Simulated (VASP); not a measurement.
Computed with LDA (Ceperley-Alder, Perdew-Zunger), VASP's LDA PAW potentials (set 64) (plane waves; VASP).

Gaps are without spin-orbit coupling.

```json
{
  "volume_per_atom": "24.95 Å³/atom",
  "band gap (over mesh and band path)": "0.14 eV",
  "smallest direct gap (over mesh and band path)": "1.19 eV"
}
```

**Question.** Which relaxed crystal gives these values?
A. WN2, P-6m2 (187)
B. SrO, Fm-3m (225)
C. Li2Se, Fm-3m (225)
D. Mg3Sb2, P-3m1 (164)

**Answer.** D, Mg3Sb2, P-3m1 (164)
